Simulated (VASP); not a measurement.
Method: PBE GGA, VASP's PBE PAW potentials (set 64) (plane waves; VASP).

The input files of a VASP run:

### INCAR
```
GGA=PE
LWAVE=.False.
ISPIN=2
IBRION=2   # conjugate gradients
SIGMA=0.05
ALGO=Fast   # Davidson, then RMM-DIIS
SYSTEM=B31N32Si
EDIFFG=-0.03   # ionic stop
LCHARG=.False.
ENCUT=400
NELECT=259.0
PREC=Normal
ISIF=2
EDIFF=1E-5
NELM=100   # most electronic steps
NSW=60   # most ionic steps
LORBIT=10
NUPDOWN=1
ISYM=0
MAGMOM=64*0.0156
ISMEAR=0   # Gaussian
LASPH=.True.
NELMIN=4
LREAL=Auto   # projection in real space or not
```

**POSCAR**
```
B31N32Si
1
    7.2488848260     0.0000000000     0.0000000000
    0.0000000000     7.2488848260     0.0000000000
   -0.0000000000    -0.0000000000     7.2488848260
B N Si
31 32 1
Direct
  0.5000000000   0.0000000000   0.0000000000
  0.7500000000   0.2500000000   0.0000000000
  0.7500000000   0.0000000000   0.2500000000
  0.0000000000   0.0000000000   0.0000000000
  0.2500000000   0.2500000000   0.0000000000
  0.5000000000   0.5000000000   0.0000000000
  0.7500000000   0.7500000000   0.0000000000
  0.2500000000   0.0000000000   0.2500000000
  0.5027990000   0.2568010000   0.2518910000
  0.7431490000   0.4940840000   0.2509450000
  0.5000000000   0.0000000000   0.5000000000
  0.7441190000   0.2469870000   0.4942700000
  0.7500000000   0.0000000000   0.7500000000
  0.0000000000   0.5000000000   0.0000000000
  0.2500000000   0.7500000000   0.0000000000
  0.0000000000   0.2500000000   0.2500000000
  0.2494390000   0.5006050000   0.2510590000
  0.5020570000   0.7566080000   0.2529940000
  0.0000000000   0.0000000000   0.5000000000
  0.2433970000   0.2446250000   0.4964780000
  0.7544840000   0.7493610000   0.5014570000
  0.2500000000   0.0000000000   0.7500000000
  0.5055630000   0.2502700000   0.7560440000
  0.7473140000   0.4963830000   0.7486340000
  0.0000000000   0.7500000000   0.2500000000
  0.0000000000   0.5000000000   0.5000000000
  0.2461040000   0.7482700000   0.4990880000
  0.0000000000   0.2500000000   0.7500000000
  0.2437540000   0.4971390000   0.7437360000
  0.5052010000   0.7556360000   0.7493400000
  0.0000000000   0.7500000000   0.7500000000
  0.6250000000   0.1250000000   0.1250000000
  0.8750000000   0.3750000000   0.1250000000
  0.8750000000   0.1250000000   0.3750000000
  0.1250000000   0.1250000000   0.1250000000
  0.3787780000   0.3756750000   0.1202730000
  0.6279950000   0.6183040000   0.1251820000
  0.8750000000   0.8750000000   0.1250000000
  0.3797080000   0.1264600000   0.3743830000
  0.6183380000   0.3700150000   0.3770100000
  0.8773430000   0.6298060000   0.3716110000
  0.6318420000   0.1194690000   0.6291040000
  0.8806610000   0.3780770000   0.6289370000
  0.8750000000   0.1250000000   0.8750000000
  0.1250000000   0.6250000000   0.1250000000
  0.3750000000   0.8750000000   0.1250000000
  0.1259300000   0.3751480000   0.3750930000
  0.3685730000   0.6208280000   0.3717210000
  0.6276320000   0.8746890000   0.3769150000
  0.1250000000   0.1250000000   0.6250000000
  0.3799040000   0.3682310000   0.6198080000
  0.6289510000   0.6208770000   0.6242010000
  0.8750000000   0.8750000000   0.6250000000
  0.3750000000   0.1250000000   0.8750000000
  0.6248040000   0.3706120000   0.8704940000
  0.8750000000   0.6250000000   0.8750000000
  0.1250000000   0.8750000000   0.3750000000
  0.1183220000   0.6307970000   0.6214760000
  0.3706810000   0.8726790000   0.6286320000
  0.1250000000   0.3750000000   0.8750000000
  0.3807240000   0.6254860000   0.8752920000
  0.6250000000   0.8750000000   0.8750000000
  0.1250000000   0.8750000000   0.8750000000
  0.4971070000   0.5005510000   0.4946640000
```

**KPOINTS**
```
Automatic mesh
0
G
1 1 1
0 0 0
```

POTCAR, in this order: B N Si (PBE.64 set). Program: vasp_gam.

Output

**OSZICAR**
```
...
RMM:   6    -0.526175868084E+03   -0.15147E-03   -0.20421E-03   673   0.996E-02    0.737E-02
RMM:   7    -0.526175903894E+03   -0.35810E-04   -0.41540E-04   668   0.430E-02    0.283E-02
RMM:   8    -0.526175902778E+03    0.11162E-05   -0.55238E-05   491   0.182E-02
   4 F= -.52617590E+03 E0= -.52617590E+03  d E =-.319001E-01  mag=     1.0000
       N       E                     dE             d eps       ncg     rms          rms(c)
DAV:   1    -0.526432771657E+03   -0.25687E+00   -0.33564E+01   672   0.165E+01    0.153E+00
RMM:   2    -0.526470641691E+03   -0.37870E-01   -0.66034E-01   648   0.224E+00    0.713E-01
RMM:   3    -0.526469242957E+03    0.13987E-02   -0.83971E-02   651   0.771E-01    0.413E-01
RMM:   4    -0.526468391307E+03    0.85165E-03   -0.14773E-02   657   0.298E-01    0.151E-01
RMM:   5    -0.526468480991E+03   -0.89684E-04   -0.17503E-03   654   0.112E-01    0.739E-02
RMM:   6    -0.526468504319E+03   -0.23328E-04   -0.44127E-04   671   0.460E-02    0.290E-02
RMM:   7    -0.526468512065E+03   -0.77462E-05   -0.95761E-05   568   0.203E-02
   5 F= -.52646851E+03 E0= -.52646850E+03  d E =-.324509E+00  mag=     1.0000
       N       E                     dE             d eps       ncg     rms          rms(c)
DAV:   1    -0.526499440631E+03   -0.30936E-01   -0.23272E+01   704   0.137E+01    0.136E+00
RMM:   2    -0.526528291197E+03   -0.28851E-01   -0.46354E-01   648   0.189E+00    0.590E-01
RMM:   3    -0.526527292299E+03    0.99890E-03   -0.59741E-02   650   0.653E-01    0.312E-01
RMM:   4    -0.526526982829E+03    0.30947E-03   -0.11032E-02   652   0.256E-01    0.116E-01
RMM:   5    -0.526527072341E+03   -0.89513E-04   -0.14474E-03   657   0.982E-02    0.612E-02
RMM:   6    -0.526527091851E+03   -0.19509E-04   -0.34316E-04   665   0.408E-02    0.266E-02
RMM:   7    -0.526527099014E+03   -0.71628E-05   -0.72463E-05   525   0.174E-02
   6 F= -.52652710E+03 E0= -.52652710E+03  d E =-.585869E-01  mag=     1.0000
       N       E                     dE             d eps       ncg     rms          rms(c)
DAV:   1    -0.526542588217E+03   -0.15496E-01   -0.24043E+00   720   0.442E+00    0.419E-01
RMM:   2    -0.526545416793E+03   -0.28286E-02   -0.47517E-02   648   0.603E-01    0.190E-01
RMM:   3    -0.526545301392E+03    0.11540E-03   -0.60858E-03   651   0.208E-01    0.103E-01
RMM:   4    -0.526545262009E+03    0.39384E-04   -0.10566E-03   653   0.802E-02    0.380E-02
RMM:   5    -0.526545269517E+03   -0.75080E-05   -0.13675E-04   645   0.303E-02    0.198E-02
RMM:   6    -0.526545271284E+03   -0.17671E-05   -0.30552E-05   447   0.123E-02
   7 F= -.52654527E+03 E0= -.52654527E+03  d E =-.767592E-01  mag=     1.0000
       N       E                     dE             d eps       ncg     rms          rms(c)
DAV:   1    -0.526563814850E+03   -0.18545E-01   -0.49275E+00   696   0.629E+00    0.574E-01
RMM:   2    -0.526571696510E+03   -0.78817E-02   -0.11037E-01   648   0.945E-01    0.281E-01
RMM:   3    -0.526571883224E+03   -0.18671E-03   -0.12680E-02   654   0.313E-01    0.175E-01
RMM:   4    -0.526571695934E+03    0.18729E-03   -0.27989E-03   651   0.126E-01    0.640E-02
RMM:   5    -0.526571748020E+03   -0.52086E-04   -0.44965E-04   656   0.544E-02    0.312E-02
RMM:   6    -0.526571747003E+03    0.10170E-05   -0.11609E-04   637   0.225E-02    0.150E-02
RMM:   7    -0.526571749376E+03   -0.23733E-05   -0.29541E-05   439   0.117E-02
   8 F= -.52657175E+03 E0= -.52657175E+03  d E =-.264781E-01  mag=     1.0000
       N       E                     dE             d eps       ncg     rms          rms(c)
DAV:   1    -0.526572483340E+03   -0.73634E-03   -0.10671E-01   752   0.931E-01    0.844E-02
RMM:   2    -0.526572654554E+03   -0.17121E-03   -0.24294E-03   648   0.140E-01    0.411E-02
RMM:   3    -0.526572657945E+03   -0.33910E-05   -0.27449E-04   656   0.459E-02    0.265E-02
RMM:   4    -0.526572652385E+03    0.55602E-05   -0.59495E-05   554   0.185E-02
   9 F= -.52657265E+03 E0= -.52657265E+03  d E =-.273811E-01  mag=     1.0000
       N       E                     dE             d eps       ncg     rms          rms(c)
DAV:   1    -0.526578436522E+03   -0.57786E-02   -0.14203E+00   704   0.338E+00    0.306E-01
RMM:   2    -0.526580235779E+03   -0.17993E-02   -0.27493E-02   648   0.464E-01    0.142E-01
RMM:   3    -0.526580199684E+03    0.36094E-04   -0.35148E-03   655   0.158E-01    0.795E-02
RMM:   4    -0.526580170616E+03    0.29069E-04   -0.69522E-04   652   0.635E-02    0.281E-02
RMM:   5    -0.526580180486E+03   -0.98703E-05   -0.10428E-04   619   0.259E-02    0.144E-02
RMM:   6    -0.526580181986E+03   -0.14998E-05   -0.26756E-05   435   0.109E-02
  10 F= -.52658018E+03 E0= -.52658018E+03  d E =-.752960E-02  mag=     1.0000
       N       E                     dE             d eps       ncg     rms          rms(c)
DAV:   1    -0.526580187362E+03   -0.68757E-05   -0.15400E-03   768   0.112E-01    0.110E-02
RMM:   2    -0.526580189114E+03   -0.17524E-05   -0.30132E-05   441   0.151E-02    0.495E-03
RMM:   3    -0.526580189053E+03    0.61311E-07   -0.33081E-06   379   0.510E-03    0.284E-03
RMM:   4    -0.526580188955E+03    0.97967E-07   -0.36441E-07   209   0.198E-03
  11 F= -.52658019E+03 E0= -.52658019E+03  d E =-.753657E-02  mag=     1.0000
       N       E                     dE             d eps       ncg     rms          rms(c)
DAV:   1    -0.526581872244E+03   -0.16832E-02   -0.48346E-01   688   0.199E+00    0.171E-01
RMM:   2    -0.526582358624E+03   -0.48638E-03   -0.81235E-03   648   0.251E-01    0.784E-02
RMM:   3    -0.526582366627E+03   -0.80029E-05   -0.11321E-03   656   0.873E-02    0.431E-02
RMM:   4    -0.526582363537E+03    0.30894E-05   -0.20260E-04   652   0.340E-02    0.156E-02
RMM:   5    -0.526582366220E+03   -0.26826E-05   -0.32846E-05   459   0.138E-02
  12 F= -.52658237E+03 E0= -.52658237E+03  d E =-.217727E-02  mag=     1.0000
       N       E                     dE             d eps       ncg     rms          rms(c)
DAV:   1    -0.526582412080E+03   -0.48543E-04   -0.88756E-03   752   0.270E-01    0.229E-02
RMM:   2    -0.526582419374E+03   -0.72941E-05   -0.13746E-04   648   0.326E-02    0.104E-02
RMM:   3    -0.526582419091E+03    0.28338E-06   -0.18497E-05   407   0.113E-02    0.569E-03
RMM:   4    -0.526582418956E+03    0.13460E-06   -0.25576E-06   380   0.399E-03
  13 F= -.52658242E+03 E0= -.52658242E+03  d E =-.223000E-02  mag=     1.0000
       N       E                     dE             d eps       ncg     rms          rms(c)
DAV:   1    -0.526583014618E+03   -0.59553E-03   -0.15726E-01   688   0.113E+00    0.983E-02
RMM:   2    -0.526583175296E+03   -0.16068E-03   -0.24730E-03   648   0.137E-01    0.440E-02
RMM:   3    -0.526583177758E+03   -0.24616E-05   -0.36203E-04   657   0.481E-02    0.238E-02
RMM:   4    -0.526583177045E+03    0.71263E-06   -0.64752E-05   562   0.189E-02
  14 F= -.52658318E+03 E0= -.52658318E+03  d E =-.758089E-03  mag=     1.0000
       N       E                     dE             d eps       ncg     rms          rms(c)
DAV:   1    -0.526583181640E+03   -0.38821E-05   -0.13149E-03   760   0.103E-01    0.981E-03
RMM:   2    -0.526583182486E+03   -0.84647E-06   -0.18692E-05   406   0.118E-02    0.399E-03
RMM:   3    -0.526583182335E+03    0.15154E-06   -0.21587E-06   377   0.400E-03    0.214E-03
RMM:   4    -0.526583182270E+03    0.64687E-07   -0.12820E-07   137   0.160E-03
  15 F= -.52658318E+03 E0= -.52658318E+03  d E =-.763314E-03  mag=     1.0000
       N       E                     dE             d eps       ncg     rms          rms(c)
DAV:   1    -0.526583378491E+03   -0.19616E-03   -0.46998E-02   688   0.620E-01    0.501E-02
RMM:   2    -0.526583426802E+03   -0.48311E-04   -0.75388E-04   648   0.767E-02    0.237E-02
RMM:   3    -0.526583428115E+03   -0.13128E-05   -0.10958E-04   647   0.267E-02    0.134E-02
RMM:   4    -0.526583427597E+03    0.51834E-06   -0.18474E-05   403   0.104E-02
  16 F= -.52658343E+03 E0= -.52658343E+03  d E =-.245326E-03  mag=     1.0000
```

### OUTCAR
```
------------------------ aborting loop because EDIFF is reached ----------------------------------------
  FORCE on cell =-STRESS in cart. coord.  units (eV):
  Direction    XX          YY          ZZ          XY          YZ          ZX
  --------------------------------------------------------------------------------------
  Total       31.4802428     32.7473261     31.4788170     -1.2985557      1.3110573      0.2366660
  in kB      132.4143512    137.7440438    132.4083541     -5.4620737      5.5146591      0.9954809
  external PRESSURE =     134.1889163 kB  Pullay stress =       0.0000000 kB
  volume of cell :      380.90
      direct lattice vectors                 reciprocal lattice vectors
     7.248884826  0.000000000  0.000000000     0.137952254  0.000000000  0.000000000
     0.000000000  7.248884826  0.000000000     0.000000000  0.137952254  0.000000000
     0.000000000  0.000000000  7.248884826     0.000000000  0.000000000  0.137952254
  FREE ENERGIE OF THE ION-ELECTRON SYSTEM (eV)
  ---------------------------------------------------
  free  energy   TOTEN  =      -526.5834275966 eV

  energy  without entropy=     -526.5834274433  energy(sigma->0) =     -526.58342752

 total charge

# of ion       s       p       d       tot
------------------------------------------
    1        0.678   1.399   0.000   2.077
    2        0.671   1.369   0.000   2.040
    3        0.670   1.367   0.000   2.038
    4        0.671   1.366   0.000   2.037
    5        0.671   1.368   0.000   2.039
    6        0.670   1.369   0.000   2.040
    7        0.670   1.367   0.000   2.038
    8        0.671   1.369   0.000   2.041
    9        0.673   1.381   0.000   2.054
   10        0.668   1.367   0.000   2.035
   11        0.671   1.369   0.000   2.040
   12        0.673   1.381   0.000   2.053
   13        0.671   1.369   0.000   2.040
   14        0.678   1.398   0.000   2.076
   15        0.672   1.371   0.000   2.042
   16        0.671   1.369   0.000   2.040
   17        0.671   1.377   0.000   2.048
   18        0.667   1.364   0.000   2.031
   19        0.678   1.399   0.000   2.077
   20        0.670   1.370   0.000   2.040
   21        0.667   1.364   0.000   2.031
   22        0.672   1.370   0.000   2.042
   23        0.670   1.370   0.000   2.040
   24        0.671   1.376   0.000   2.048
   25        0.670   1.367   0.000   2.038
   26        0.670   1.369   0.000   2.040
   27        0.674   1.386   0.000   2.059
   28        0.671   1.368   0.000   2.039
   29        0.672   1.378   0.000   2.050
   30        0.674   1.385   0.000   2.059
   31        0.672   1.371   0.000   2.042
   32        1.235   2.726   0.000   3.961
   33        1.244   2.699   0.000   3.943
   34        1.235   2.726   0.000   3.961
   35        1.233   2.718   0.000   3.950
   36        1.242   2.683   0.000   3.925
   37        1.234   2.706   0.000   3.941
   38        1.242   2.695   0.000   3.937
   39        1.233   2.709   0.000   3.943
   40        1.239   2.775   0.000   4.014
   41        1.234   2.707   0.000   3.941
   42        1.233   2.709   0.000   3.943
   43        1.242   2.683   0.000   3.925
   44        1.233   2.718   0.000   3.950
   45        1.235   2.725   0.000   3.959
   46        1.244   2.698   0.000   3.942
   47        1.224   2.734   0.000   3.958
   48        1.250   2.748   0.000   3.998
   49        1.225   2.731   0.000   3.956
   50        1.234   2.722   0.000   3.956
   51        1.256   2.719   0.000   3.975
   52        1.250   2.748   0.000   3.998
   53        1.244   2.698   0.000   3.942
   54        1.234   2.722   0.000   3.956
   55        1.224   2.734   0.000   3.958
   56        1.235   2.725   0.000   3.960
   57        1.226   2.748   0.000   3.974
   58        1.233   2.712   0.000   3.945
   59        1.242   2.686   0.000   3.928
   60        1.225   2.745   0.000   3.970
   61        1.233   2.712   0.000   3.945
   62        1.226   2.748   0.000   3.974
   63        1.225   2.738   0.000   3.962
   64        0.721   1.136   0.000   1.857
--------------------------------------------------
tot         61.082 130.775   0.000 191.857

 magnetization (x)

# of ion       s       p       d       tot
------------------------------------------
    1        0.000   0.006   0.000   0.006
    2        0.000   0.006   0.000   0.006
    3        0.000   0.005   0.000   0.005
    4        0.000   0.005   0.000   0.005
    5        0.000   0.006   0.000   0.006
    6        0.000   0.006   0.000   0.006
    7        0.000   0.005   0.000   0.005
    8        0.000   0.006   0.000   0.007
    9        0.000   0.005   0.000   0.005
   10        0.000   0.006   0.000   0.006
   11        0.000   0.006   0.000   0.006
   12        0.000   0.005   0.000   0.005
   13        0.000   0.006   0.000   0.007
   14        0.000   0.006   0.000   0.006
   15        0.000   0.006   0.000   0.006
   16        0.000   0.006   0.000   0.006
   17        0.000   0.007   0.000   0.007
...
```
(Selected blocks of OUTCAR.)

CONTCAR:
```
B31N32Si
   1.00000000000000
     7.2488848260000003    0.0000000000000000    0.0000000000000000
     0.0000000000000000    7.2488848260000003    0.0000000000000000
     0.0000000000000000    0.0000000000000000    7.2488848260000003
  B               N               Si
    31    32     1
Direct
     0.5014480918074176    0.9995964997446128    0.9982046006177238
     0.7491866953775903    0.2489933976210345    0.9977616270449173
     0.7488851973881974    0.9994612259935763    0.2508759000247319
     0.0013178293996841    0.9995512860281474    0.9984217635553199
     0.2483124940044790    0.2492465413374510    0.9981831119681136
     0.5017328383938487    0.4997575432602565    0.9979516703926429
     0.7489327063322557    0.7497984852114401    0.9981267192974287
     0.2481117557946786    0.9997607664461917    0.2506554380505288
     0.5021015876240861    0.2442996785934389    0.2470152086801853
     0.7516683813688777    0.4997525273510418    0.2480949846326511
     0.5017576099056813    0.9997265372606008    0.4979939393886139
     0.7527416090445116    0.2442738670937873    0.4976439847405738
     0.7491139206468560    0.9998446976940034    0.7516166088643144
     0.0015965123809545    0.4996358746352118    0.9981985796618937
     0.2480444862699403    0.7501950874331822    0.9980156148373396
     0.0019303293157506    0.2489789273756232    0.2505535787931963
     0.2434831552884514    0.4995482539159173    0.2477868972830176
     0.5022758756545864    0.7525052327630141    0.2488099162742241
     0.0016143747078126    0.9995841808113579    0.4983330032297172
     0.2447018156499326    0.2463167186148503    0.4973755200306250
     0.7509844681341007    0.7525311995595819    0.4975455199056213
     0.2482166739313895    0.9994891206226099    0.7515583775474785
     0.5023401700938036    0.2463152779922185    0.7550879995095766
     0.7520254152189907    0.4996328873193890    0.7563430456175588
     0.0016885102915617    0.7497606043509001    0.2509027966278756
     0.0017543462705162    0.4997735957010794    0.4980369616997584
     0.2429188114593138    0.7541355305401810    0.4983119884838022
     0.0015346571762725    0.2493076240457776    0.7513929160454925
     0.2443163804891336    0.5003534727025575    0.7554959589641225
     0.5014851085435759    0.7541846185161581    0.7568953127766983
     0.0017906588130386    0.7502366417527926    0.7517264775414356
     0.6252502598117671    0.1224834555004624    0.1224697119895828
     0.8768273083388343    0.3745577777453368    0.1229131039275595
     0.8772926224579111    0.1224620062685108    0.3745055511433685
     0.1251766912150448    0.1245618801357005    0.1244845413327792
     0.3750081884508502    0.3745067321446499    0.1242824756932272
     0.6249256344291056    0.6244312245562309    0.1237601535335171
     0.8750491748547915    0.8744159415697257    0.1247598195284972
     0.3748437624553472    0.1238333865754701    0.3744652768216173
     0.6362123849533694    0.3610226695712401    0.3635397451592952
     0.8759748602901504    0.6244435891565532    0.3748520820989937
     0.6252432184289397    0.1238368809232260    0.6248976570044775
     0.8754315710637831    0.3745455258397713    0.6247154170621182
     0.8752891546750258    0.1245877744553724    0.8745697095768992
     0.1235302262943576    0.6248028199926663    0.1229126585875702
     0.3750116142961253    0.8758618977952911    0.1233407738128969
     0.1241323820984605    0.3742788728447836    0.3744311442431246
     0.3624004806903771    0.6349734222845396    0.3658213280869551
     0.6250030014530801    0.8756524535589787    0.3747696470090916
     0.1240785856390339    0.1234765040069411    0.6248856049559965
     0.3663469653608502    0.3671850450077190    0.6334139616680521
     0.6339215933061787    0.6349991256812872    0.6373981103245486
     0.8764645122922726    0.8759162141538716    0.6247813299971007
     0.3748549530763919    0.1234296126952759    0.8757182977426456
     0.6253221934111290    0.3742993132982980    0.8756093672118572
     0.8769383038019215    0.6248457280954796    0.8762864773278730
     0.1232435446585757    0.8766027601117999    0.3743701911942546
     0.1243880493468936    0.6250676577606982    0.6252067987293366
     0.3747134690180187    0.8749554030828095    0.6250581650257721
     0.1238169360700089    0.3742740245917563    0.8759545603003777
     0.3745742314854847    0.6250669463218645    0.8754021880530121
     0.6254320251522535    0.8766431151095537    0.8765797116115956
     0.1250056517535685    0.8748826898731400    0.8748012769766179
     0.5049569825928191    0.5010226470030350    0.4948591401822191
```

At this cut-off the stress carries a Pulay error, which pulls relaxed volumes low. The cell is charged, with a uniform compensating background, and no correction for this is applied: the total energy and the large pressure aren't those of an isolated defect or of neutral BN. The spin is spread thinly over the whole cell, with only 0.022 μB on Si, so the unpaired electron sits in a state like the host's conduction band and not in a level localised at the defect. The paired electrons leave no net spin, so the moments don't show where they sit. The supercell is sampled at Γ alone, which is coarse: total energies, pressure and levels can be off, energies of defects by several tenths of an eV.

The cell is a supercell with a defect, built from BN (zinc blende): Si_B, charge -2.
